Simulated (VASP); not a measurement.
Level of theory: PBEsol GGA, VASP's PBE PAW potentials (set 64) (plane waves; VASP 6.6.1).

VASP input:

### INCAR
```
ALGO = Normal
EDIFF = 1E-6
EDIFFG = -0.01
ENCUT = 400
GGA = PS
IBRION = 2
ISIF = 3
ISMEAR = 1
LASPH = .TRUE.
LCHARG = .FALSE.
LMAXMIX = 6
LREAL = .FALSE.
LWAVE = .FALSE.
NELM = 100
NSW = 60
PREC = Accurate
SIGMA = 0.1
SYSTEM = TbTe
```

**KPOINTS**
```
Automatic mesh
0
Gamma
9 9 9
0 0 0
```

### POSCAR
```
TbTe
1
    0.0000000000     3.0442716681     3.0442716681
    3.0442716681    -0.0000000000     3.0442716681
    3.0442716681     3.0442716681     0.0000000000
Tb Te
1 1
Direct
  0.0000000000   0.0000000000   0.0000000000
  0.5000000000   0.5000000000   0.5000000000
```

POTCAR, in this order: Tb_3 Te (PBE.64 set). Program: vasp_std.

The 4f electrons are frozen in the core of the lanthanide potential, so 4f levels, which can set the real gap, and their magnetism are missing. Unless said otherwise, spin-orbit coupling is left out, though it shifts the bands of the heavy elements here.

### Question
Predict the energy per atom (σ→0), band gap (on the k-mesh).

### Answer

```
Property                                                     Value
------------------------  ----------------------------------------
energy per atom (σ→0)                               -5.626 eV/atom
band gap (on the k-mesh)  none (metal, semimetal or under 0.01 eV)
```

File OSZICAR:
```
...
DAV:   4    -0.112635740439E+02   -0.46035E-01   -0.45409E-01   996   0.502E+00
DAV:   5    -0.112653625112E+02   -0.17885E-02   -0.17814E-02  1107   0.736E-01    0.204E+01
DAV:   6    -0.112483339786E+02    0.17029E-01   -0.56691E-02  1009   0.157E+00    0.125E+01
DAV:   7    -0.112542381088E+02   -0.59041E-02   -0.39006E-02  1162   0.155E+00    0.275E-01
DAV:   8    -0.112525253949E+02    0.17127E-02   -0.87743E-03   920   0.606E-01    0.793E-02
DAV:   9    -0.112525482416E+02   -0.22847E-04   -0.40985E-04   934   0.171E-01    0.662E-02
DAV:  10    -0.112525482570E+02   -0.15473E-07   -0.76599E-06   953   0.233E-02
   1 F= -.11252548E+02 E0= -.11252319E+02  d E =-.112525E+02
```

The structure comes from a computed database's TbTe entry (Fm-3m); how it stands against other phases isn't given here. It was relaxed first. The start is the result of an earlier pass. The electron count is odd and the run is not spin-polarised, which forces a metal.
